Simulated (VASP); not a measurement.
OSZICAR of a VASP run on TiS₂ (1T layered):

OSZICAR:
```
       N       E                     dE             d eps       ncg     rms          rms(c)
DAV:   1     0.212773956148E+03    0.21277E+03   -0.11605E+04  1120   0.143E+03
DAV:   2     0.180797765276E+00   -0.21259E+03   -0.21080E+03  1312   0.364E+02
DAV:   3    -0.224017010419E+02   -0.22582E+02   -0.22402E+02  1856   0.112E+02
DAV:   4    -0.230365659176E+02   -0.63486E+00   -0.63457E+00  1496   0.193E+01
DAV:   5    -0.230705793620E+02   -0.34013E-01   -0.34012E-01  1824   0.347E+00    0.147E+01
DAV:   6    -0.200042300193E+02    0.30663E+01   -0.42383E+01  1512   0.527E+01    0.117E+01
DAV:   7    -0.192661691369E+02    0.73806E+00   -0.20572E+01  1528   0.325E+01    0.615E+00
DAV:   8    -0.192077973218E+02    0.58372E-01   -0.63138E+00  1416   0.192E+01    0.422E+00
DAV:   9    -0.189941007657E+02    0.21370E+00   -0.22416E+00  1576   0.104E+01    0.534E-01
DAV:  10    -0.189944024413E+02   -0.30168E-03   -0.45613E-02  1312   0.173E+00    0.514E-01
DAV:  11    -0.190048880578E+02   -0.10486E-01   -0.71234E-02  1680   0.168E+00    0.768E-01
DAV:  12    -0.189936788128E+02    0.11209E-01   -0.81394E-02  1656   0.199E+00    0.123E-01
DAV:  13    -0.189939717477E+02   -0.29293E-03   -0.24724E-03  1368   0.398E-01    0.128E-01
DAV:  14    -0.189936548676E+02    0.31688E-03   -0.94871E-04  1568   0.214E-01    0.512E-02
DAV:  15    -0.189936018111E+02    0.53056E-04   -0.30003E-04  1720   0.108E-01    0.155E-02
DAV:  16    -0.189936006766E+02    0.11346E-05   -0.81299E-06  1392   0.218E-02    0.147E-02
DAV:  17    -0.189936004615E+02    0.21504E-06   -0.31972E-06  1632   0.139E-02    0.736E-03
DAV:  18    -0.189936005699E+02   -0.10837E-06   -0.21857E-07  1096   0.418E-03    0.377E-03
DAV:  19    -0.189936003609E+02    0.20896E-06   -0.66506E-08   736   0.264E-03    0.216E-03
DAV:  20    -0.189936003230E+02    0.37981E-07   -0.95178E-08   816   0.192E-03
   1 F= -.18993600E+02 E0= -.18993600E+02  d E =0.000000E+00
```

### Question
Which electronic solver shows in the log?

### Answer
It is blocked Davidson (ALGO = Normal, or the opening steps of other solvers). The INCAR had ALGO = Normal.

### Question
Can the final energy be trusted as converged?

### Answer
The run converged. It stopped with EDIFF = 1E-7, NELM = 100 (RPBE GGA, plane waves, VASP's PBE PAW potentials (set 64)). Without a dispersion term in the relaxation, distances and binding between the weakly bound layers, chains or molecules are unreliable, and so is what depends on them.

The compound is TiS2 in the 1T layered structure. It was relaxed first, which changed the volume by +35 %.
